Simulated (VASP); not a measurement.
# Pb4F in VASP: relaxation of the atoms with PBE+D3(BJ)

Aim: the relaxation of the atoms of Pb4F with PBE+D3(BJ).

Everything below comes from runs of VASP 6.6.1. Logs are shortened: lines on timing, memory, paths and dates and some standing lists are left out, and cuts for length are marked.

**1. The cell of the first run**

The cell holds a slab with vacuum, 5 atoms: a = 3.500 Å, b = 3.500 Å, c = 27.030 Å, α = 90.00°, β = 90.00°, γ = 60.00°.

**2. Relaxation of the atoms, PBE+D3(BJ)**

File INCAR:

```
SYSTEM = Pb4F
PREC = Accurate ; ENCUT = 520
EDIFF = 1E-6 ; ISMEAR = -1
SIGMA = 0.1 ; LREAL = .False.
LASPH = .True. ; NELM = 100
ALGO = Normal ; ISIF = 2
LWAVE = .False. ; LCHARG = .False.
LDIPOL = .True. ; IDIPOL = 3
DIPOL = 0.5 0.5 0.527 ; GGA = PE
IVDW = 12 ; IBRION = 2
NSW = 80 ; EDIFFG = -0.02
KPAR = 4
```

File KPOINTS:

```
regular mesh
0
Gamma
  10 10 1
  0 0 0
```

File POSCAR:

```
Pb4F
1.0
    3.5001785669      0.0000000000      0.0000000000
    1.7500892834      3.0312435567      0.0000000000
    0.0000000000      0.0000000000     27.0303205887
Pb F
4 1
Selective dynamics
Direct
    0.0000000000      0.0000000000      0.3329594250  F F F
    0.3333333333      0.3333333333      0.4386882425  F F F
    0.6666666667      0.6666666667      0.5459971059  T T T
    0.0000000000      0.0000000000      0.6485428292  T T T
    0.6666666667      0.6666666667      0.6670405750  T T T
```

Potentials or basis: VASP PAW PBE potentials, release 64 (Pb_d, F).

Started as:

```bash
> cat potpaw_PBE.64/Pb_d/POTCAR potpaw_PBE.64/F/POTCAR > POTCAR
> mpirun -np 4 vasp_std > vasp.out
```

OUTCAR:

```text
SYSTEM = Pb4F
   PREC = Accurate
   ENCUT = 520
   EDIFF = 1E-6
   ISMEAR = -1
   LREAL = .False.
   LASPH = .True.
   NELM = 100
   ISIF = 2
   GGA = PE
   IVDW = 12
   IBRION = 2
   NSW = 80
   EDIFFG = -0.02
 IVDW          = 12

 ion  position               nearest neighbor table
   1  0.000  0.000  0.333-   2 3.50   2 3.50   2 3.50
   2  0.333  0.333  0.439-   1 3.50   1 3.50   1 3.50   3 3.54   3 3.54   3 3.54
   3  0.667  0.667  0.546-   4 3.43   4 3.43   4 3.43   2 3.54   2 3.54   2 3.54
   4  0.000  0.000  0.649-   5 2.08   5 2.08   5 2.08   3 3.43   3 3.43   3 3.43
   5  0.667  0.667  0.667-   4 2.08   4 2.08   4 2.08

  LATTYP: Found a hexagonal cell.
 ALAT       =     3.5001785669
 C/A-ratio  =     7.7225547418

  Lattice vectors:

 A1 = (  -1.7500892834,  -3.0312435567,   0.0000000000)
 A2 = (   3.5001785669,   0.0000000000,   0.0000000000)
 A3 = (   0.0000000000,   0.0000000000,  27.0303205887)

Analysis of symmetry for initial positions (statically):
=====================================================================
 Subroutine PRICEL returns:
 Original cell was already a primitive cell.

 Routine SETGRP: Setting up the symmetry group for a
 hexagonal supercell.

 Subroutine GETGRP returns: Found  6 space group operations
 (whereof  6 operations were pure point group operations)
 out of a pool of 24 trial point group operations.

The static configuration has the point symmetry C_3v.

Analysis of symmetry for dynamics (positions and initial velocities):
=====================================================================
 Subroutine PRICEL returns:
 Original cell was already a primitive cell.

 Routine SETGRP: Setting up the symmetry group for a
 hexagonal supercell.

 Subroutine GETGRP returns: Found  6 space group operations
 (whereof  6 operations were pure point group operations)
 out of a pool of 24 trial point group operations.

The dynamic configuration has the point symmetry C_3v.

Analysis of constrained symmetry for selective dynamics:
=====================================================================
 Subroutine PRICEL returns:
 Original cell was already a primitive cell.

 Routine SETGRP: Setting up the symmetry group for a
 hexagonal supercell.

 Subroutine GETGRP returns: Found  6 space group operations
 (whereof  6 operations were pure point group operations)
 out of a pool of 24 trial point group operations.

The constrained configuration has the point symmetry C_3v.

 Subroutine INISYM returns: Found  6 space group operations
 (whereof  6 operations are pure point group operations),
 and found     1 'primitive' translations

----------------------------------------------------------------------------------------

                                     Primitive cell

  volume of cell :     286.7888

  direct lattice vectors                    reciprocal lattice vectors
     3.500178567  0.000000000  0.000000000     0.285699710 -0.164948804  0.000000000
     1.750089283  3.031243557  0.000000000     0.000000000  0.329897608  0.000000000
     0.000000000  0.000000000 27.030320589     0.000000000  0.000000000  0.036995492

  length of vectors
     3.500178567  3.500178567 27.030320589     0.329897608  0.329897608  0.036995492

  position of ions in fractional coordinates (direct lattice)
     0.000000000  0.000000000  0.332959425
     0.333333333  0.333333333  0.438688242
     0.666666667  0.666666667  0.545997106
     0.000000000  0.000000000  0.648542829
     0.666666667  0.666666667  0.667040575

  ion indices of the primitive-cell ions
   primitive index   ion index
                 1           1
                 2           2
                 3           3
                 4           4
                 5           5

----------------------------------------------------------------------------------------

 KPOINTS: regular mesh

Automatic generation of k-mesh.
 Grid dimensions read from file:
 generate k-points for:   10   10    1

[... 31 lines left out ...]
  0.500000  0.200000  0.000000     12.000000
 -0.400000  0.200000  0.000000      6.000000
 -0.400000  0.300000  0.000000      6.000000
   k-points           NKPTS =     14   k-points in BZ     NKDIM =     14   number of bands    NBANDS=     37
   number of dos      NEDOS =    301   number of ions     NIONS =      5
   total plane-waves  NPLWV = 164640
   dimension x,y,z NGX =    28 NGY =   28 NGZ =  210
   dimension x,y,z NGXF=    56 NGYF=   56 NGZF=  420
   ions per type =               4   1
   NGX,Y,Z   is equivalent  to a cutoff of  13.30, 13.30, 12.92 a.u.
   NGXF,Y,Z  is equivalent  to a cutoff of  26.60, 26.60, 25.83 a.u.
 SYSTEM =  Pb4F
   PREC   = accura    normal or accurate (medium, high low for compatibility)
   ISTART =      0    job   : 0-new  1-cont  2-samecut
   ICHARG =      2    charge: 1-file 2-atom 10-const
   ISPIN  =      1    spin polarized calculation?
   LNONCOLLINEAR =      F non collinear calculations
   LSORBIT =      F    spin-orbit coupling
   LASPH  =      T    aspherical Exc in radial PAW
   ENCUT  =  520.0 eV  38.22 Ry    6.18 a.u.   6.51  6.51 50.26*2*pi/ulx,y,z
   NELM   =    100;   NELMIN=  2; NELMDL= -5     # of ELM steps
   EDIFF  = 0.1E-05   stopping-criterion for ELM
   LREAL  =      F    real-space projection
   EDIFFG = -.2E-01   stopping-criterion for IOM
   NSW    =     80    number of steps for IOM
   IBRION =      2    ionic relax: 0-MD 1-quasi-New 2-CG
   NFREE  =      1    steps in history (QN), initial steepest desc. (CG)
   ISIF   =      2    stress and relaxation
   ISYM   =      2    0-nonsym 1-usesym 2-fastsym
   POTIM  = 0.5000    time-step for ionic-motion
   TEBEG  =    0.0;   TEEND  =   0.0 temperature during run
   PSTRESS=    0.0 pullay stress
   NELECT =      63.0000    total number of electrons
   NUPDOWN=      -1.0000    fix difference up-down
   EMIN   =  10.00;   EMAX   =-10.00  energy-range for DOS
   EFERMI =   0.00;   METHOD = LEGACY
   ISMEAR =    -1;   SIGMA  =   0.10  broadening in eV -4-tet -1-fermi 0-gaus
   EFERMI_NEDOS =   21; number of points for ismear=-14 and -15
   IALGO  =     38    algorithm
   IMIX   =      4    mixing-type and parameters
     AMIX     =   0.40;   BMIX     =  1.00
     AMIX_MAG =   1.60;   BMIX_MAG =  1.00
  volume/ion in A,a.u.               =      57.36       387.07
  Fermi-wavevector in a.u.,A,eV,Ry     =   0.987797  1.866665 13.275782  0.975742
  Thomas-Fermi vector in A             =   2.119277
   LORBIT       =      0    0 simple, 1 ext, 2 COOP (PROOUT), +10 PAW based schemes
   GGA     = PE    functional components
   LHFCALC =     F    Hartree Fock is set to
   AEXX    =    0.0000 exact exchange contribution
   IVDW    =    12    specifies the selected vdW correction
   LEPSILON=     F    determine dielectric tensor
   LRPA    =     F    only Hartree local field effects (RPA)
 conjugate gradient relaxation of ions
 non-spin polarized calculation
  energy-cutoff  :      520.00
  volume of cell :      286.79
 maximum number of plane-waves:      7805
 NGX is ok and might be reduce to    28
   NGX = 13   NGY = 13   NGZ =101

--------------------------------------- Ionic step        1  -------------------------------------------

 number of electron      63.0000002 magnetization

 Free energy of the ion-electron system (eV)
  ---------------------------------------------------
  ext. energy  EPLUGINS =         0.00000000
  ---------------------------------------------------
  free energy    TOTEN  =       -16.16196597 eV

  energy without entropy =      -16.09725240  energy(sigma->0) =      -16.12960919

------------------------ aborting loop because EDIFF is reached ----------------------------------------

 Edisp (eV)   -1.38329

 E8    (eV) :    -0.7040
[... 71 lines left out ...]
  FREE ENERGIE OF THE ION-ELECTRON SYSTEM (eV)
  ---------------------------------------------------
  free  energy   TOTEN  =       -18.7201809597 eV

  energy  without entropy=      -18.6579222001  energy(sigma->0) =      -18.68905158

 dipolmoment           0.000000      0.000000     -0.010159 electrons x Angstroem

--------------------------------------- Ionic step        3  -------------------------------------------

 number of electron      62.9999997 magnetization

 E-fermi :  -0.6347     XC(G=0):  -5.0264

 val. band max:       -0.6746654790   @ k =   0.4000   0.1000   0.0000
 cond. band min:      -0.5818759369   @ k =  -0.4000   0.2000   0.0000
 fundamental gap:      0.0927895421
 Fermi energy:        -0.6346974216

 k-point     1 :       0.0000    0.0000    0.0000
  band No.  band energies     occupation
      1     -21.3085      2.00000
      2     -17.9262      2.00000
      3     -17.9262      2.00000
      4     -17.9215      2.00000
      5     -17.8221      2.00000
      6     -17.8221      2.00000
[... 585 lines left out ...]
  FREE ENERGIE OF THE ION-ELECTRON SYSTEM (eV)
  ---------------------------------------------------
  free  energy   TOTEN  =       -18.7662460227 eV

  energy  without entropy=      -18.6819995988  energy(sigma->0) =      -18.72412281

[... ionic steps 4 to 17 ...]

--------------------------------------- Ionic step       18  -------------------------------------------

 number of electron      62.9999998 magnetization

------------------------ aborting loop because EDIFF is reached ----------------------------------------
[... 81 lines left out ...]
--------------------------------------- Ionic step       20  -------------------------------------------

 number of electron      63.0000003 magnetization

 dipolmoment           0.000000      0.000000      0.138513 electrons x Angstroem

 Free energy of the ion-electron system (eV)
  ---------------------------------------------------
  ext. energy  EPLUGINS =         0.00000000
  ---------------------------------------------------
  free energy    TOTEN  =       -18.56030468 eV

  energy without entropy =      -18.48728033  energy(sigma->0) =      -18.52379251

 E-fermi :   0.2805     XC(G=0):  -5.1067

 val. band max:        0.2459418687   @ k =  -0.4000   0.2000   0.0000
 cond. band min:       0.5448466354   @ k =   0.4000   0.0000   0.0000
 fundamental gap:      0.2989047667
 Fermi energy:         0.2804781108

 k-point     1 :       0.0000    0.0000    0.0000
  band No.  band energies     occupation
      1     -22.8377      2.00000
      2     -16.9867      2.00000
      3     -16.9810      2.00000
      4     -16.9810      2.00000
      5     -16.8052      2.00000
      6     -16.8052      2.00000
[... 549 lines left out ...]
     36       1.3214      0.00006
     37       2.3368      0.00000

------------------------ aborting loop because EDIFF is reached ----------------------------------------

 vacuum level on the upper side and lower side of the slab       (xc-potential included)         1.142        -1.175

 Edisp (eV)   -1.34265

 E8    (eV) :    -0.6857

  FORCE on cell =-STRESS in cart. coord.  units (eV):
  Direction    XX          YY          ZZ          XY          YZ          ZX
  --------------------------------------------------------------------------------------
  -------------------------------------------------------------------------------------
  Total       0.20592     0.20592    -0.43288    -0.00000     0.00000    -0.00000
  in kB       1.15041     1.15041    -2.41835    -0.00000     0.00000    -0.00000
  external pressure =       -0.04 kB  Pullay stress =        0.00 kB
[... 20 lines left out ...]
  FREE ENERGIE OF THE ION-ELECTRON SYSTEM (eV)
  ---------------------------------------------------
  free  energy   TOTEN  =       -19.9029545116 eV

  energy  without entropy=      -19.8299301634  energy(sigma->0) =      -19.86644234

 reached required accuracy - stopping structural energy minimisation

 vacuum level on the upper side and lower side of the slab         6.532         4.170
```

Run time: 30 min. Hardware: 4 MPI ranks of AMD EPYC 7R13 (Zen 3), shared host; peak memory 0.52 GiB.

Results:

| Item | Value |
| --- | --- |
| Free energy | -19.9030 eV |
| Energy gained by relaxing | 471.5 meV/atom |
| Ionic steps | 20 |
| Band gap on the k mesh | zero (an odd number of electrons rules out a gap without spin polarisation) |
| Dispersion energy per atom | -0.269 eV |

The path:
| step | energy change (eV) | largest force on free atoms (eV/Å) | pressure (GPa) |
| --- | --- | --- | --- |
| 1 | 0.0000 | 3.7122 | 5.82 |
| 2 | -1.1749 | 3.4829 | 4.02 |
| 3 | -1.2210 | 4.1874 | 0.78 |
| 4 | -2.0153 | 1.4414 | 1.49 |
| 5 | -2.0203 | 1.3932 | 1.65 |
| 6 | -2.1698 | 0.7676 | 1.29 |
| 7 | -2.2577 | 0.3659 | 0.94 |
| 8 | -2.2577 | 0.3707 | 0.95 |
| 9 | -2.2677 | 0.2156 | 1.01 |
| 10 | -2.2715 | 0.4213 | 1.08 |
| 11 | -2.2780 | 0.4051 | 1.02 |
| 12 | -2.2952 | 0.3586 | 0.91 |
| 13 | -2.3209 | 0.2647 | 0.68 |
| 14 | -2.3430 | 0.2283 | 0.27 |
| 15 | -2.3436 | 0.2507 | 0.21 |
| 16 | -2.3539 | 0.1345 | 0.15 |
| 17 | -2.3549 | 0.1715 | 0.13 |
| 18 | -2.3556 | 0.1656 | -0.12 |
| 19 | -2.3576 | 0.0250 | -0.01 |
| 20 | -2.3577 | 0.0066 | 0.00 |

Final structure:
```
Pb F
1.0
     3.50018    0.00000    0.00000
     1.75009    3.03124    0.00000
     0.00000    0.00000   27.03032
Pb F
4 1
Direct
  0.00000 0.00000 0.33296
  0.33333 0.33333 0.43869
  0.66667 0.66667 0.54390
  0.00000 0.00000 0.65549
  0.66667 0.66667 0.70722
```

Caveat: spin-orbit coupling is left out, which moves the levels of the heavy elements; an odd number of electrons without spin polarisation forces a metal; a magnetic or distorted state may lie lower.

The gap in the log of VASP goes by the Fermi energy; the results here count the filled bands.